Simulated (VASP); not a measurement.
# LuP (P-6m2) in VASP: a series of runs, part 2 of 2

VASP 6.6.1. The steps go on from the part before.

## 3. Relaxation of shape and atoms at fixed volume, PBEsol (20.66 Å³/atom)

This run uses another cell than the first one, of 20.66 Å³/atom.

The input, INCAR:

```
  PREC = Accurate
  ENCUT = 600
  EDIFF = 1E-7
  ISMEAR = 0
  SIGMA = 0.05
  LREAL = F
  LASPH = T
  NELM = 60
  ALGO = Normal
  ISIF = 4
  LWAVE = F
  LCHARG = F
  GGA = PS
  IBRION = 2
  NSW = 60
  EDIFFG = -0.01
```

The input, KPOINTS:

```
Automatic mesh
0
Gamma
  10 10 8
```

The input, POSCAR:

```
LuP
1.0
    3.7413822881      0.0000000000      0.0000000000
   -1.8706911440      3.2401321068      0.0000000000
    0.0000000000      0.0000000000      3.4086016652
Lu P
1 1
Direct
    0.0000000000      0.0000000000      0.0000000000
    0.6666666667      0.3333333333      0.5000000000
```

Potentials or basis: VASP PAW PBE potentials, release 64 (Lu, P).

Run with:

```
> cat potpaw_PBE.64/Lu/POTCAR potpaw_PBE.64/P/POTCAR > POTCAR
> mpirun -np 1 vasp_std > vasp.out
```

OUTCAR:

```text
PREC = Accurate
   ENCUT = 600
   EDIFF = 1E-7
   ISMEAR = 0
   LREAL = F
   LASPH = T
   NELM = 60
   ISIF = 4
   GGA = PS
   IBRION = 2
   NSW = 60
   EDIFFG = -0.01

 ion  position               nearest neighbor table
   1  0.000  0.000  0.000-   2 2.75   2 2.75   2 2.75   2 2.75   2 2.75   2 2.75
   2  0.667  0.333  0.500-   1 2.75   1 2.75   1 2.75   1 2.75   1 2.75   1 2.75

  LATTYP: Found a hexagonal cell.
 ALAT       =     3.7413822881
 C/A-ratio  =     0.9110540979

  Lattice vectors:

 A1 = (   3.7413822881,   0.0000000000,   0.0000000000)
 A2 = (  -1.8706911440,   3.2401321068,   0.0000000000)
 A3 = (   0.0000000000,   0.0000000000,   3.4086016652)

Analysis of symmetry for initial positions (statically):
=====================================================================
 Subroutine PRICEL returns:
[... 251 lines left out ...]
  free energy    TOTEN  =       -13.18069953 eV

  energy without entropy =      -13.18038575  energy(sigma->0) =      -13.18054264

 E-fermi :   4.3319     XC(G=0): -11.1370

 val. band max:        4.2047038250   @ k =   0.2000   0.1000   0.0000
 cond. band min:       4.3418244944   @ k =   0.1000   0.1000   0.0000
 fundamental gap:      0.1371206694
 Fermi energy:         4.3318808890

 k-point     1 :       0.0000    0.0000    0.0000
  band No.  band energies     occupation
      1     -51.4156      2.00000
      2     -22.1017      2.00000
      3     -22.1017      2.00000
      4     -21.8923      2.00000
      5      -6.9781      2.00000
      6      -0.2512      2.00000
[... 505 lines left out ...]
      6      -0.3814      2.00000
[... 11 lines left out ...]
     18       8.9825      0.00000
     19       9.7172      0.00000

 [... further k-points ...]

------------------------ aborting loop because EDIFF is reached ----------------------------------------

  FORCE on cell =-STRESS in cart. coord.  units (eV):
  Direction    XX          YY          ZZ          XY          YZ          ZX
  --------------------------------------------------------------------------------------
  -------------------------------------------------------------------------------------
  Total        0.5862582      0.5862582      0.5812851      0.0000000     -0.0000000      0.0000000
  in kB       22.7315202     22.7315202     22.5386924      0.0000000     -0.0000000      0.0000000
  external PRESSURE =      22.6672443 kB  Pullay stress =       0.0000000 kB
[... 17 lines left out ...]
  FREE ENERGIE OF THE ION-ELECTRON SYSTEM (eV)
  ---------------------------------------------------
  free  energy   TOTEN  =       -13.1806995262 eV

  energy  without entropy=      -13.1803857482  energy(sigma->0) =      -13.18054264

 reached required accuracy - stopping structural energy minimisation
```

OSZICAR:

```text
N       E                     dE             d eps       ncg     rms          rms(c)
DAV:   1     0.144612100316E+03    0.14461E+03   -0.13729E+04  3260   0.556E+03
DAV:   2    -0.544168471194E+00   -0.14516E+03   -0.14027E+03  2770   0.476E+02
[... 21 lines left out ...]
   2 F= -.13180689E+02 E0= -.13180533E+02  d E =-.135719E-03
       N       E                     dE             d eps       ncg     rms          rms(c)
DAV:   1    -0.131808758688E+02   -0.18667E-03   -0.10181E-03  2873   0.386E+00    0.769E-02
DAV:   2    -0.131807633725E+02    0.11250E-03   -0.39147E-04  3994   0.428E-01    0.451E-02
DAV:   3    -0.131806977650E+02    0.65607E-04   -0.12598E-04  3591   0.474E-01    0.464E-03
DAV:   4    -0.131806995662E+02   -0.18012E-05   -0.28617E-05  3669   0.791E-02    0.278E-03
DAV:   5    -0.131806995262E+02    0.40060E-07   -0.89447E-07  3717   0.160E-02
   3 F= -.13180700E+02 E0= -.13180543E+02  d E =-.146033E-03
```

Run time: 2.4 min. Hardware: 1 thread of Intel Xeon 8259CL, shared host; peak memory 0.23 GiB.

Results:

```yaml
Free_energy: -13.1807 eV
Energy_gained_by_relaxing: 0.1 meV/atom
Ionic_steps: 3
Pressure_after_relaxing: 2.3 GPa
Band_gap_on_the_k_mesh: zero (bands 15 and 16 overlap by 0.34 eV)
```

The path:
| step | energy change (eV) | largest force (eV/Å) | pressure (GPa) | volume (Å³) |
| --- | --- | --- | --- | --- |
| 1 | 0.0000 | 0.0000 | 2.33 | 41.32 |
| 2 | -0.0001 | 0.0000 | 2.24 | 41.32 |
| 3 | -0.0001 | 0.0000 | 2.27 | 41.32 |

Final structure:
```
Lu P
1.0
     3.73777    0.00000    0.00000
    -1.86888    3.23700    0.00000
     0.00000    0.00000    3.41520
Lu P
1 1
Direct
  0.00000 0.00000 0.00000
  0.66667 0.33333 0.50000
```

Levels at points of the mesh, in eV from the Fermi level:
```tsv
k point	band 13	band 14	band 15	band 16	band 17	band 18
(0.00, 0.00, 0.00)	-1.24	-1.24	-0.36	0.66	3.38	4.87
(0.50, 0.00, 0.00)	-4.44	-0.62	-0.52	-0.30	4.08	5.07
(0.00, 0.00, 0.50)	-4.45	-0.41	-0.41	1.90	1.90	3.98
(0.50, 0.00, 0.50)	-3.77	-2.88	-1.93	0.68	4.72	5.27
```

Caveat: the PAW data sets were made with another functional, which shifts forces and pressure a little; spin-orbit coupling is left out, which moves the levels of the heavy elements.

## 4. Relaxation of shape and atoms at fixed volume, PBEsol (21.50 Å³/atom)

This run uses another cell than the first one, of 21.50 Å³/atom.

The input, INCAR:

```
SYSTEM = LuP
PREC = Accurate
ENCUT = 600
EDIFF = 1E-7
ISMEAR = 0
SIGMA = 0.05
LREAL = .FALSE.
LASPH = .TRUE.
NELM = 60
ALGO = Normal
ISIF = 4
LWAVE = .FALSE.
LCHARG = .FALSE.
GGA = PS
IBRION = 2
NSW = 60
EDIFFG = -0.01
```

The input, KPOINTS:

```
Automatic mesh
0
G
  10 10 8
  0 0 0
```

The input, POSCAR:

```
LuP
1.0
    3.7916081779      0.0000000000      0.0000000000
   -1.8958040889      3.2836290033      0.0000000000
    0.0000000000      0.0000000000      3.4543601679
Lu P
1 1
Direct
    0.0000000000      0.0000000000      0.0000000000
    0.6666666667      0.3333333333      0.5000000000
```

Run with:

```
> cat potpaw_PBE.64/Lu/POTCAR potpaw_PBE.64/P/POTCAR > POTCAR
> mpirun -np 1 vasp_std > vasp.out
```

Wall time 2.1 min (1 thread of Intel Xeon 8259CL, shared host); peak memory 0.23 GiB.

Results (log left out):

```yaml
Free_energy: -13.1850 eV
Energy_gained_by_relaxing: 0.0 meV/atom
Ionic_steps: 2
Pressure_after_relaxing: -1.4 GPa
Band_gap_on_the_k_mesh: zero (bands 15 and 16 overlap by 0.33 eV)
```

Final structure:
```yaml
crystal:
  lattice:
    - [3.79448, 0.00000, 0.00000]
    - [-1.89724, 3.28612, 0.00000]
    - [0.00000, 0.00000, 3.44913]
  atoms:
    - { symbol: Lu, position: [0.00000, 0.00000, 0.00000] }
    - { symbol: P, position: [0.66667, 0.33333, 0.50000] }
```

Levels at points of the mesh, in eV from the Fermi level:
| k point | band 12 | band 13 | band 14 | band 15 | band 16 | band 17 | band 18 | band 19 |
| --- | --- | --- | --- | --- | --- | --- | --- | --- |
| (0.00, 0.00, 0.00) | -4.67 | -1.30 | -1.30 | -0.33 | 0.55 | 3.02 | 4.67 | 4.67 |
| (0.50, 0.00, 0.00) | -4.62 | -4.58 | -0.65 | -0.63 | -0.29 | 3.94 | 4.77 | 5.05 |
| (0.00, 0.00, 0.50) | -4.62 | -4.62 | -0.49 | -0.49 | 1.84 | 1.84 | 3.81 | 3.81 |
| (0.50, 0.00, 0.50) | -4.62 | -3.76 | -2.90 | -1.94 | 0.60 | 4.47 | 5.01 | 5.32 |

Caveat: the PAW data sets were made with another functional, which shifts forces and pressure a little; spin-orbit coupling is left out, which moves the levels of the heavy elements.

## 5. Overview

```csv
cell,gap on the mesh (eV),pressure (GPa)
"relaxed from a = 3.713, b = 3.713, c = 3.391 Å, angles 90.0, 90.0, 120.0°, 2 atoms",none,4.4
"relaxed from a = 3.741, b = 3.741, c = 3.409 Å, angles 90.0, 90.0, 120.0°, 2 atoms",none,2.3
"relaxed from a = 3.792, b = 3.792, c = 3.454 Å, angles 90.0, 90.0, 120.0°, 2 atoms",none,-1.4
```

Alike in all rows: task relaxation of shape and atoms at fixed volume; level PBEsol; potentials or basis VASP PAW PBE potentials, release 64 (Lu, P); no spin polarisation; k mesh 10 × 10 × 8; cutoff (eV) 600; smearing gaussian 0.05 eV.

Caveats: the PAW data sets were made with another functional, which shifts forces and pressure a little; spin-orbit coupling is left out, which moves the levels of the heavy elements.

Total energies depend on the potentials used, so only differences within one code and one set of settings carry meaning.
